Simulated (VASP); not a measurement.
Method: PW91 GGA, VASP's PBE PAW potentials (set 64) (plane waves; VASP 6.6.1).

A VASP calculation is set up with these files.

### INCAR
```
LASPH  =  .TRUE.   ! aspherical one-centre terms
ALGO  =  Normal   ! blocked Davidson
PREC  =  Accurate
NELM  =  100   ! most electronic steps
LREAL  =  .FALSE.
ISPIN  =  2
ISIF  =  3
ISMEAR  =  0
EDIFFG  =  -0.02   ! ionic stop
NSW  =  60   ! most ionic steps
EDIFF  =  1E-6   ! SCF stop (eV)
SIGMA  =  0.05
MAGMOM  =  2.0 -2.0 2*0.0
ENCUT  =  520   ! plane-wave cut-off (eV)
LCHARG  =  .FALSE.
IBRION  =  2
LWAVE  =  .FALSE.
GGA  =  91
SYSTEM  =  NiO
LORBIT  =  10
LMAXMIX  =  4   ! l cut-off of mixed one-centre charges
```

**POSCAR**
```
NiO
1
    4.1800000000     2.0900000000     2.0900000000
    2.0900000000     4.1800000000     2.0900000000
    2.0900000000     2.0900000000     4.1800000000
Ni O
2 2
Direct
  0.0000000000   0.0000000000   0.0000000000
  0.5000000000   0.5000000000   0.5000000000
  0.2500000000   0.2500000000   0.2500000000
  0.7500000000   0.7500000000   0.7500000000
```

File KPOINTS:
```
Automatic mesh
0
Gamma
8 8 8
0 0 0
```

POTCAR, in this order: Ni O (PBE.64 set). Program: vasp_std.

The resulting files:

File OUTCAR:
```
 ion  position               nearest neighbor table
   1  0.000  0.000  0.000-   4 2.09   4 2.09   4 2.09   3 2.09   3 2.09   3 2.09   2 2.96   2 2.96
                             2 2.96   2 2.96   2 2.96   2 2.96
   2  0.500  0.500  0.500-   3 2.09   3 2.09   3 2.09   4 2.09   4 2.09   4 2.09   1 2.96   1 2.96
                             1 2.96   1 2.96   1 2.96   1 2.96
   3  0.250  0.250  0.250-   1 2.09   1 2.09   1 2.09   2 2.09   2 2.09   2 2.09
   4  0.750  0.750  0.750-   2 2.09   2 2.09   2 2.09   1 2.09   1 2.09   1 2.09
  LATTYP: Found a trigonal (rhomboedric) cell.
 ALAT       =     5.1194335624
 COS(alpha) =     0.8333333333
 Subroutine PRICEL returns following result:
  LATTYP: Found a face centered cubic cell.
 ALAT       =     4.1800000000
 Subroutine GETGRP returns: Found 12 space group operations
The static configuration has the point symmetry D_3d.
The dynamic configuration has the point symmetry D_3d.
The overall configuration has the point symmetry D_3d.
 Subroutine INISYM returns: Found 12 space group operations
 Subroutine IBZKPT returns following result:
 Found     65 irreducible k-points:

 Following reciprocal coordinates:
            Coordinates               Weight
  0.000000  0.000000  0.000000      1.000000
  0.125000 -0.000000 -0.000000      6.000000
...
```

OSZICAR:
```
       N       E                     dE             d eps       ncg     rms          rms(c)
DAV:   1     0.257860263438E+03    0.25786E+03   -0.15906E+04  5272   0.211E+03
DAV:   2     0.270418906354E+01   -0.25516E+03   -0.23856E+03  5404   0.409E+02
DAV:   3    -0.269828374008E+02   -0.29687E+02   -0.28337E+02  5888   0.159E+02
DAV:   4    -0.279440706361E+02   -0.96123E+00   -0.95457E+00  5876   0.305E+01
DAV:   5    -0.279718176749E+02   -0.27747E-01   -0.27732E-01  6180   0.486E+00    0.206E+01
DAV:   6    -0.253076905280E+02    0.26641E+01   -0.49352E+01  7892   0.113E+02    0.230E+01
DAV:   7    -0.233464521898E+02    0.19612E+01   -0.83022E+00  6676   0.904E+01    0.904E+00
DAV:   8    -0.235842394151E+02   -0.23779E+00   -0.25846E+00  5832   0.135E+01    0.598E+00
DAV:   9    -0.235137515963E+02    0.70488E-01   -0.15506E-01  8196   0.100E+01    0.142E+00
DAV:  10    -0.235269541812E+02   -0.13203E-01   -0.66849E-02  6536   0.361E+00    0.574E-01
DAV:  11    -0.235255564332E+02    0.13977E-02   -0.73865E-03  8212   0.217E+00    0.131E-01
DAV:  12    -0.235258106009E+02   -0.25417E-03   -0.25517E-03  7300   0.541E-01    0.740E-02
DAV:  13    -0.235257876436E+02    0.22957E-04   -0.10391E-04  7372   0.133E-01    0.346E-02
DAV:  14    -0.235257889093E+02   -0.12657E-05   -0.76977E-05  7664   0.883E-02    0.243E-02
DAV:  15    -0.235257871623E+02    0.17470E-05   -0.82199E-06  5484   0.431E-02    0.109E-02
DAV:  16    -0.235257867605E+02    0.40182E-06   -0.55056E-06  5380   0.299E-02
   1 F= -.23525787E+02 E0= -.23525787E+02  d E =-.235258E+02  mag=    -0.0000
       N       E                     dE             d eps       ncg     rms          rms(c)
DAV:   1    -0.235365524477E+02   -0.10765E-01   -0.22068E-01  6432   0.669E+00    0.781E-01
DAV:   2    -0.235274788864E+02    0.90736E-02   -0.40828E-02  6328   0.395E+00    0.500E-01
DAV:   3    -0.235265154190E+02    0.96347E-03   -0.38901E-03  7672   0.152E+00    0.273E-01
DAV:   4    -0.235263093672E+02    0.20605E-03   -0.81156E-04  7016   0.475E-01    0.964E-02
DAV:   5    -0.235262313164E+02    0.78051E-04   -0.21237E-04  8672   0.264E-01    0.563E-02
DAV:   6    -0.235262036656E+02    0.27651E-04   -0.96311E-05  6520   0.182E-01    0.177E-02
DAV:   7    -0.235262027594E+02    0.90620E-06   -0.22909E-05  7376   0.431E-02    0.893E-03
DAV:   8    -0.235262030449E+02   -0.28555E-06   -0.78040E-07  2856   0.249E-02
   2 F= -.23526203E+02 E0= -.23526203E+02  d E =-.416284E-03  mag=     0.0000
       N       E                     dE             d eps       ncg     rms          rms(c)
DAV:   1    -0.235269267269E+02   -0.72397E-03   -0.14214E-02  6400   0.170E+00    0.199E-01
DAV:   2    -0.235263357717E+02    0.59096E-03   -0.26769E-03  6312   0.100E+00    0.127E-01
DAV:   3    -0.235262758217E+02    0.59950E-04   -0.25126E-04  7648   0.388E-01    0.698E-02
DAV:   4    -0.235262625034E+02    0.13318E-04   -0.52165E-05  7000   0.121E-01    0.245E-02
DAV:   5    -0.235262573837E+02    0.51197E-05   -0.12216E-05  7080   0.677E-02    0.138E-02
DAV:   6    -0.235262560371E+02    0.13465E-05   -0.81282E-06  5616   0.494E-02    0.499E-03
DAV:   7    -0.235262558317E+02    0.20540E-06   -0.14487E-06  3312   0.119E-02
   3 F= -.23526256E+02 E0= -.23526256E+02  d E =-.469071E-03  mag=    -0.0000
```

File OUTCAR:
```
------------------------ aborting loop because EDIFF is reached ----------------------------------------
  FORCE on cell =-STRESS in cart. coord.  units (eV):
  Direction    XX          YY          ZZ          XY          YZ          ZX
  --------------------------------------------------------------------------------------
  Total       -0.0444630     -0.0444630     -0.0444630     -0.0456707     -0.0456707     -0.0456707
  in kB       -1.9422799     -1.9422799     -1.9422799     -1.9950359     -1.9950359     -1.9950359
  external PRESSURE =      -1.9422799 kB  Pullay stress =       0.0000000 kB
  volume of cell :       36.68
      direct lattice vectors                 reciprocal lattice vectors
     4.183777647  2.089568118  2.089568118     0.358196608 -0.119310531 -0.119310531
     2.089568118  4.183777647  2.089568118    -0.119310531  0.358196608 -0.119310531
     2.089568118  2.089568118  4.183777647    -0.119310531 -0.119310531  0.358196608
 POSITION                                       TOTAL-FORCE (eV/Angst)
 -----------------------------------------------------------------------------------
      0.00000      0.00000      0.00000         0.000000      0.000000     -0.000000
      4.18146      4.18146      4.18146        -0.000000      0.000000     -0.000000
      2.09073      2.09073      2.09073        -0.000000     -0.000000      0.000000
      6.27219      6.27219      6.27219         0.000000      0.000000     -0.000000
 -----------------------------------------------------------------------------------
    total drift:                                0.000000     -0.000000     -0.000000
  FREE ENERGIE OF THE ION-ELECTRON SYSTEM (eV)
  ---------------------------------------------------
  free  energy   TOTEN  =       -23.5262558317 eV

  energy  without entropy=      -23.5262558317  energy(sigma->0) =      -23.52625583

 total charge

# of ion       s       p       d       tot
------------------------------------------
    1        0.326   0.394   8.277   8.997
    2        0.326   0.394   8.277   8.997
    3        1.560   3.403   0.000   4.963
    4        1.560   3.403   0.000   4.963
--------------------------------------------------
tot          3.772   7.595  16.554  27.920

 magnetization (x)

# of ion       s       p       d       tot
------------------------------------------
    1       -0.010  -0.013   1.318   1.296
    2        0.010   0.013  -1.318  -1.296
    3        0.000   0.000   0.000   0.000
    4        0.000   0.000   0.000   0.000
--------------------------------------------------
tot          0.000   0.000   0.000   0.000

 reached required accuracy - stopping structural energy minimisation
```
(Selected blocks of OUTCAR.)

**CONTCAR**
```
NiO
   1.00000000000000
     4.1837776472135291    2.0895681177600296    2.0895681177600296
     2.0895681177600296    4.1837776472135291    2.0895681177600296
     2.0895681177600296    2.0895681177600296    4.1837776472135291
  Ni              O
     2     2
Direct
     0.0000000000000000    0.0000000000000000    0.0000000000000000
     0.5000000000000000    0.5000000000000000    0.5000000000000000
     0.2500000000000000    0.2500000000000000    0.2500000000000000
     0.7500000000000000    0.7500000000000000    0.7500000000000000
```

OUTCAR:
```
 val. band max:        7.2242047736   @ k =   0.3750   0.3750   0.2500

 cond. band min:       7.9927124519   @ k =   0.5000   0.2500   0.2500


 Fermi energy:         7.5251831342

 spin component 1

 k-point     1 :       0.0000    0.0000    0.0000
  band No.  band energies     occupation
      1     -12.4137      1.00000
      2     -11.0388      1.00000
      3      -0.2743      1.00000
      4       2.3040      1.00000
      5       2.3040      1.00000
      6       4.8819      1.00000
      7       4.8819      1.00000
      8       4.8997      1.00000
      9       5.3814      1.00000
     10       5.3814      1.00000
     11       5.4638      1.00000
     12       5.7359      1.00000
     13       5.7360      1.00000
     14       6.6018      1.00000
     15       6.6019      1.00000
     16       6.8880      1.00000
     17       9.1616      0.00000
     18       9.1617      0.00000
     19       9.4075      0.00000
     20      13.4101      0.00000

 k-point     2 :       0.1250   -0.0000   -0.0000
  band No.  band energies     occupation
      1     -12.2551      1.00000
      2     -11.0135      1.00000
      3      -0.0059      1.00000
      4       2.2120      1.00000
      5       2.3480      1.00000
      6       3.5465      1.00000
      7       4.2893      1.00000
      8       4.3192      1.00000
      9       5.4100      1.00000
     10       5.7171      1.00000
     11       5.7595      1.00000
     12       5.9296      1.00000
     13       6.2976      1.00000
     14       6.6800      1.00000
     15       6.7285      1.00000
     16       6.8759      1.00000
     17       8.6698      0.00000
     18       9.0585      0.00000
     19      10.3956      0.00000
     20      14.3124      0.00000

 k-point     3 :       0.2500   -0.0000   -0.0000
  band No.  band energies     occupation
      1     -11.8437      1.00000
      2     -10.9501      1.00000
      3       0.6576      1.00000
...
```

The compound is NiO in the rock salt, AFM-II order structure. This run relaxes it, but stops with shear stresses of about -2 kB left, so the small rhombohedral distortion of the final cell isn't converged. Symmetry was kept, so distortions that lower it aren't found. The start is the ideal rock salt cell with a cubic lattice constant of 4.18 Å.
